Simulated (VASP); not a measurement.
O vacancy in a 72-atom supercell of SnO2 (space group P4_2/mnm). All values below come from PBE GGA, VASP's PBE PAW potentials (set 64) (plane waves; VASP). Run with PREC = Normal, LREAL = Auto, EDIFF = 1E-5, 400 eV cut-off, 1×1×1 Γ-centred mesh, Gaussian smearing of 0.050 eV, potentials Sn O.

The supercell is sampled at Γ alone, which is coarse: total energies, pressure and levels can be off, energies of defects by several tenths of an eV. Unless said otherwise, spin-orbit coupling is left out, though it shifts the bands of the heavy elements here.

The cell is small, and no image-charge or alignment corrections are applied, so charged states are rough. Cells without a magnetic element ran without spin where the electron count is even or the host is a metal, so triplet states are missed.

```json
[
 {"charge q": "+2", "E(defect, q) − E(host) (eV)": "-1.001"},
 {"charge q": "+1", "E(defect, q) − E(host) (eV)": "2.981"},
 {"charge q": "0", "E(defect, q) − E(host) (eV)": "6.958"},
 {"charge q": "-1", "E(defect, q) − E(host) (eV)": "12.701"}
]
```

In the host supercell the valence-band maximum lies at 3.692 eV and the gap is 0.64 eV.

With the O₂ molecule as the reservoir (μ(O) = -4.944 eV), the formation energy of the neutral defect is E_f = 6.958 + (-4.944) = 2.01 eV. (PBE overbinds O₂, which shifts this value.)

Problem. Which of these charge states are stable as the Fermi level moves from the valence to the conduction band, and where are the transition levels above the valence-band maximum?

Solution. With E_f(q) = E(q) − E(host) + q(E_VBM + E_F) + const, the lowest state runs +2 → 0, with ε(+2/0) = 0.29 eV. At that crossing +1 lies only a few meV higher, too close for these runs to tell whether it has a narrow window of its own.

Runs of the series that failed, ran out of time, didn't relax or are held back are left out.

The neutral and +2 cells ran without spin; the +1 and -1 cells ran spin-polarised with one unpaired electron.
